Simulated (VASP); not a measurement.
OSZICAR of a VASP run on PbI2:

File OSZICAR:
```
       N       E                     dE             d eps       ncg     rms          rms(c)
DAV:   1    -0.475210412158E+04   -0.47521E+04   -0.81768E+03   244   0.582E+02
DAV:   2    -0.489794433138E+04   -0.14584E+03   -0.14331E+03   240   0.220E+02
DAV:   3    -0.491019865068E+04   -0.12254E+02   -0.12220E+02   196   0.613E+01
DAV:   4    -0.491061194788E+04   -0.41330E+00   -0.41296E+00   264   0.129E+01
DAV:   5    -0.103666670964E+02    0.49002E+04   -0.16052E+01   198   0.409E+01    0.674E+00
DAV:   6    -0.102852581968E+02    0.81409E-01   -0.12240E+00   200   0.706E+00    0.509E+00
DAV:   7    -0.102978755944E+02   -0.12617E-01   -0.27945E-01   200   0.231E+00    0.370E+00
DAV:   8    -0.103017167465E+02   -0.38412E-02   -0.18667E-02   212   0.732E-01    0.241E+00
DAV:   9    -0.103005709387E+02    0.11458E-02   -0.15620E-03   222   0.279E-01    0.138E+00
DAV:  10    -0.103003342388E+02    0.23670E-03   -0.10214E-03   190   0.179E-01    0.738E-01
DAV:  11    -0.103003701925E+02   -0.35954E-04   -0.26878E-04   198   0.977E-02    0.394E-01
DAV:  12    -0.103004148594E+02   -0.44667E-04   -0.71480E-05   208   0.578E-02    0.218E-01
DAV:  13    -0.103004522572E+02   -0.37398E-04   -0.31752E-05   196   0.387E-02    0.123E-01
DAV:  14    -0.103004802916E+02   -0.28034E-04   -0.13064E-05   206   0.252E-02    0.699E-02
DAV:  15    -0.103005001540E+02   -0.19862E-04   -0.52279E-06   202   0.160E-02    0.401E-02
DAV:  16    -0.103005145637E+02   -0.14410E-04   -0.22897E-06   174   0.104E-02    0.234E-02
DAV:  17    -0.103005249363E+02   -0.10373E-04   -0.13962E-06   174   0.755E-03    0.140E-02
DAV:  18    -0.103005330035E+02   -0.80672E-05   -0.80567E-07   166   0.518E-03    0.878E-03
DAV:  19    -0.103005395215E+02   -0.65180E-05   -0.54119E-07   166   0.390E-03    0.579E-03
DAV:  20    -0.103005451005E+02   -0.55790E-05   -0.37340E-07   166   0.300E-03    0.410E-03
DAV:  21    -0.103005493130E+02   -0.42125E-05   -0.26245E-07   166   0.232E-03    0.311E-03
DAV:  22    -0.103005532203E+02   -0.39073E-05   -0.20098E-07   158   0.189E-03    0.252E-03
DAV:  23    -0.103005561309E+02   -0.29107E-05   -0.14981E-07   134   0.154E-03    0.213E-03
DAV:  24    -0.103005588150E+02   -0.26841E-05   -0.13085E-07   158   0.134E-03    0.191E-03
DAV:  25    -0.103005610912E+02   -0.22762E-05   -0.99443E-08   134   0.115E-03    0.172E-03
DAV:  26    -0.103005633827E+02   -0.22915E-05   -0.91211E-08   134   0.107E-03    0.159E-03
DAV:  27    -0.103005649738E+02   -0.15912E-05   -0.66727E-08   124   0.897E-04    0.147E-03
DAV:  28    -0.103005663784E+02   -0.14046E-05   -0.55292E-08   116   0.808E-04    0.137E-03
DAV:  29    -0.103005679172E+02   -0.15388E-05   -0.54623E-08   122   0.790E-04    0.130E-03
DAV:  30    -0.103005691317E+02   -0.12145E-05   -0.41530E-08   112   0.717E-04    0.122E-03
DAV:  31    -0.103005701675E+02   -0.10359E-05   -0.39552E-08   120   0.664E-04    0.115E-03
DAV:  32    -0.103005711645E+02   -0.99702E-06   -0.41431E-08   108   0.105E-03
   1 F= -.10300571E+02 E0= -.10303029E+02  d E =0.737497E-02
```

Which electronic solver shows in the log?

It is blocked Davidson (ALGO = Normal, or the opening steps of other solvers). The INCAR had ALGO = Normal.

Can the final energy be trusted as converged?

Only in the electronic loop: self-consistency was reached, but one run doesn't show convergence with the cutoff (a low 210 eV) or the k-mesh (5×5×1). The Methfessel–Paxton smearing of 0.2 eV also leaves partial occupations at the valence band top of this gapped sheet, hence the difference between F and E0. The loop stopped with EDIFF = 1E-6, NELM = 100 (HSE06 screened hybrid, plane waves, VASP's PBE PAW potentials (set 64)).  The cell holds a wide vacuum, so values per volume refer to the whole cell.

The cell is a sheet with vacuum, built from a generated structure.
